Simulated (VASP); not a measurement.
# NdS (F-43m) in VASP: single point with LDA+U

Aim: the single point of NdS with LDA+U.

Program: VASP 6.6.1. These are calculated values, not measurements. Logs are shortened: lines on timing, memory, paths and dates and some standing lists are left out, and cuts for length are marked.

## 1. The crystal as given

Symmetry: F-43m, No. 216, cubic system. The conventional cell has a = 6.191 Å, b = 6.191 Å, c = 6.191 Å, α = 90.00°, β = 90.00°, γ = 90.00°. Around Nd (site symmetry -43m) lie 4 S at 2.68 Å. S (site symmetry -43m) is surrounded by 4 Nd at 2.68 Å.

The cell comes from a database or a generator and needn't be the stable form of this composition.

## 2. Single point, LDA+U

INCAR

```
PREC     = Accurate       # precision mode
ENCUT    = 520            # plane-wave cutoff, eV
EDIFF    = 1E-6           # SCF threshold, eV
ISMEAR   = 0              # smearing method
SIGMA    = 0.05           # smearing width, eV
LREAL    = False          # projectors in reciprocal space
LASPH    = True           # aspherical terms in the spheres
NELM     = 150            # most SCF steps
ALGO     = Normal         # electronic algorithm
ISIF     = 2              # what is computed and relaxed
LWAVE    = False          # write WAVECAR
LCHARG   = False          # write CHGCAR
LMAXMIX  = 6              # l up to which the mixer works
LDAU     = True           # DFT+U
LDAUTYPE = 1            
LDAUL    = 3 -1           # shell
LDAUU    = 4 0            # U, eV
LDAUJ    = 0.9 0        
LDAUPRINT= 1            
GGA      = CA             # functional
NBANDS   = 17             # bands
```

KPOINTS

```
regular mesh
0
Gamma
  5 5 5
```

POSCAR

```
NdS
1.0
    0.0000000000      3.0953554000      3.0953554000
    3.0953554000      0.0000000000      3.0953554000
    3.0953554000      3.0953554000      0.0000000000
Nd S
1 1
Direct
    0.0000000000      0.0000000000      0.0000000000
    0.2500000000      0.2500000000      0.2500000000
```

Potentials or basis: VASP PAW PBE potentials, release 64 (Nd, S).

Command:

```bash
$ cat potpaw_PBE.64/Nd/POTCAR potpaw_PBE.64/S/POTCAR > POTCAR
$ mpirun -np 1 vasp_std > vasp.out
```

OUTCAR:

```text
PREC = Accurate
   ENCUT = 520
   EDIFF = 1E-6
   ISMEAR = 0
   LREAL = False
   LASPH = True
   NELM = 150
   ISIF = 2
   GGA = CA

 ion  position               nearest neighbor table
   1  0.000  0.000  0.000-   2 2.68   2 2.68   2 2.68   2 2.68
   2  0.250  0.250  0.250-   1 2.68   1 2.68   1 2.68   1 2.68

  LATTYP: Found a face centered cubic cell.
 ALAT       =     6.1907108000

  Lattice vectors:

 A1 = (   0.0000000000,   3.0953554000,   3.0953554000)
 A2 = (   3.0953554000,   0.0000000000,   3.0953554000)
 A3 = (   3.0953554000,   3.0953554000,   0.0000000000)

Analysis of symmetry for initial positions (statically):
=====================================================================
 Subroutine PRICEL returns:
 Original cell was already a primitive cell.

 Routine SETGRP: Setting up the symmetry group for a
 face centered cubic supercell.

 Subroutine GETGRP returns: Found 24 space group operations
 (whereof 24 operations were pure point group operations)
 out of a pool of 48 trial point group operations.

The static configuration has the point symmetry T_d .

Analysis of symmetry for dynamics (positions and initial velocities):
=====================================================================
 Subroutine PRICEL returns:
 Original cell was already a primitive cell.

 Routine SETGRP: Setting up the symmetry group for a
 face centered cubic supercell.

 Subroutine GETGRP returns: Found 24 space group operations
 (whereof 24 operations were pure point group operations)
 out of a pool of 48 trial point group operations.

The dynamic configuration has the point symmetry T_d .

 Subroutine INISYM returns: Found 24 space group operations
 (whereof 24 operations are pure point group operations),
[... 154 lines left out ...]
  o =  0.0050  v = -0.0005 -0.0000  0.0006 -0.0000  0.3893  0.8703  0.3016  0.0000  0.0000  0.0000  0.0000  0.0000  0.0000  0.0000      0.0000  0.0000  0.0000  0.0000  0.0000  0.0000  0.0000  0.0000  0.0000  0.0000  0.0000  0.0000  0.0000  0.0000
  o =  0.0050  v =  0.0000  0.0000  0.0000  0.0000  0.0000  0.0000  0.0000 -0.0005 -0.0000  0.0006 -0.0000  0.3893  0.8703  0.3016      0.0000  0.0000  0.0000  0.0000  0.0000  0.0000  0.0000  0.0000  0.0000  0.0000  0.0000  0.0000  0.0000  0.0000
  o =  0.2406  v = -0.0048  0.0000 -0.0037 -1.0000  0.0028  0.0000 -0.0037  0.0000  0.0000  0.0000  0.0000  0.0000  0.0000  0.0000      0.0000  0.0000  0.0000  0.0000  0.0000  0.0000  0.0000  0.0000  0.0000  0.0000  0.0000  0.0000  0.0000  0.0000
  o =  0.2406  v =  0.0000  0.0000  0.0000  0.0000  0.0000  0.0000  0.0000 -0.0048  0.0000 -0.0037 -1.0000  0.0028  0.0000 -0.0037      0.0000  0.0000  0.0000  0.0000  0.0000  0.0000  0.0000  0.0000  0.0000  0.0000  0.0000  0.0000  0.0000  0.0000
  o =  0.2406  v =  0.0000  0.0000  0.0000  0.0000  0.0000  0.0000  0.0000  0.7906 -0.0000  0.6124 -0.0060  0.0005  0.0000 -0.0007      0.0000  0.0000  0.0000  0.0000  0.0000  0.0000  0.0000  0.0000  0.0000  0.0000  0.0000  0.0000  0.0000  0.0000
  o =  0.2406  v =  0.7906 -0.0000  0.6124 -0.0060  0.0005  0.0000 -0.0007  0.0000  0.0000  0.0000  0.0000  0.0000  0.0000  0.0000      0.0000  0.0000  0.0000  0.0000  0.0000  0.0000  0.0000  0.0000  0.0000  0.0000  0.0000  0.0000  0.0000  0.0000
  o =  0.2406  v =  0.0000  0.0000  0.0000  0.0000  0.0000  0.0000  0.0000 -0.0007 -0.0000 -0.0005  0.0046  0.6124 -0.0000 -0.7906      0.0000  0.0000  0.0000  0.0000  0.0000  0.0000  0.0000  0.0000  0.0000  0.0000  0.0000  0.0000  0.0000  0.0000
  o =  0.2406  v = -0.0007 -0.0000 -0.0005  0.0046  0.6124 -0.0000 -0.7906  0.0000  0.0000  0.0000  0.0000  0.0000  0.0000  0.0000      0.0000  0.0000  0.0000  0.0000  0.0000  0.0000  0.0000  0.0000  0.0000  0.0000  0.0000  0.0000  0.0000  0.0000
  o =  0.8842  v =  0.0000 -1.0000 -0.0000 -0.0000 -0.0000 -0.0000  0.0000  0.0000  0.0000  0.0000  0.0000  0.0000  0.0000  0.0000      0.0000  0.0000  0.0000  0.0000  0.0000  0.0000  0.0000  0.0000  0.0000  0.0000  0.0000  0.0000  0.0000  0.0000
  o =  0.8842  v =  0.0000  0.0000  0.0000  0.0000  0.0000  0.0000  0.0000  0.0000 -1.0000 -0.0000 -0.0000 -0.0000 -0.0000  0.0000      0.0000  0.0000  0.0000  0.0000  0.0000  0.0000  0.0000  0.0000  0.0000  0.0000  0.0000  0.0000  0.0000  0.0000

 number of electron      19.9999995 magnetization

 Free energy of the ion-electron system (eV)
  ---------------------------------------------------
  ext. energy  EPLUGINS =         0.00000000
  ---------------------------------------------------
  free energy    TOTEN  =       -10.78205404 eV

  energy without entropy =      -10.76882887  energy(sigma->0) =      -10.77544146

 E-fermi :   4.4915     XC(G=0):  -9.4498

 val. band max:        4.4902523325   @ k =  -0.4000   0.4000   0.0000
 cond. band min:       4.5062588819   @ k =   0.2000   0.0000   0.0000
 fundamental gap:      0.0160065494
 Fermi energy:         4.4915295207

 k-point     1 :       0.0000    0.0000    0.0000
  band No.  band energies     occupation
      1     -32.7663      2.00000
      2     -14.1513      2.00000
      3     -14.1513      2.00000
      4     -14.1513      2.00000
      5      -9.1947      2.00000
      6      -0.0390      2.00000
[... 177 lines left out ...]
      4     -14.2634      2.00000
      5      -8.2947      2.00000
      6      -0.1392      2.00000
[... 9 lines left out ...]
     16       6.1517      0.00000
     17       6.2327      0.00000

------------------------ aborting loop because EDIFF is reached ----------------------------------------

  FORCE on cell =-STRESS in cart. coord.  units (eV):
  Direction    XX          YY          ZZ          XY          YZ          ZX
  --------------------------------------------------------------------------------------
  -------------------------------------------------------------------------------------
  Total        0.0269167      0.0269167      0.0269167     -0.0000000     -0.0000000     -0.0000000
  in kB        0.7270610      0.7270610      0.7270610     -0.0000000     -0.0000000     -0.0000000
  external PRESSURE =       0.7270610 kB  Pullay stress =       0.0000000 kB

 VOLUME and BASIS-vectors are now :
 -----------------------------------------------------------------------------
  energy-cutoff  :      520.00
  volume of cell :       59.31
      direct lattice vectors                 reciprocal lattice vectors
     0.000000000  3.095355400  3.095355400    -0.161532340  0.161532340  0.161532340
     3.095355400  0.000000000  3.095355400     0.161532340 -0.161532340  0.161532340
     3.095355400  3.095355400  0.000000000     0.161532340  0.161532340 -0.161532340

 POSITION                                       TOTAL-FORCE (eV/Angst)
 -----------------------------------------------------------------------------------
      0.00000      0.00000      0.00000        -0.000000     -0.000000     -0.000000
      1.54768      1.54768      1.54768         0.000000      0.000000      0.000000
 -----------------------------------------------------------------------------------
    total drift:                               -0.000000     -0.000000     -0.000000

  FREE ENERGIE OF THE ION-ELECTRON SYSTEM (eV)
  ---------------------------------------------------
  free  energy   TOTEN  =       -10.7820540402 eV

  energy  without entropy=      -10.7688288712  energy(sigma->0) =      -10.77544146
```

stdout:

```text
POSCAR found type information on POSCAR NdS
 POSCAR found :  2 types and       2 ions
 scaLAPACK will be used
 -----------------------------------------------------------------------------
|                                                                             |
|                                                                             |
|     You enforced a specific xc type in the INCAR file but a different       |
|     I HOPE YOU KNOW WHAT YOU ARE DOING!                                     |
|                                                                             |
 -----------------------------------------------------------------------------

 LDA part: xc-table for (Slater(with rela. corr.)+CA(PZ))
 , standard interpolation
 POSCAR, INCAR and KPOINTS ok, starting setup
 FFT: planning ... GRIDC
 FFT: planning ... GRID_SOFT
 FFT: planning ... GRID
 WAVECAR not read
 entering main loop
```

Run time: 8.9 s. Hardware: 1 thread of Intel Xeon 6975P-C (Granite Rapids), shared host; peak memory 0.17 GiB.

Results:

| Item | Value |
| --- | --- |
| Free energy | -10.7821 eV |
| Pressure | 0.1 GPa |
| Band gap on the k mesh | none (metal or under the smearing width) |

Eigenvalues of the final occupation matrices:
```tsv
site	spin	trace	eigenvalues
site 1 f	1	1.62	0.00 0.00 0.01 0.24 0.24 0.24 0.88
site 1 f	2	1.62	0.00 0.00 0.01 0.24 0.24 0.24 0.88
```

Caveat: the PAW data sets were made with another functional, which shifts forces and pressure a little; the run has no spin polarisation; U without spin polarisation on a metal has little footing. Spin polarisation is off, so any magnetic state and its effect on volume and gap are missing.
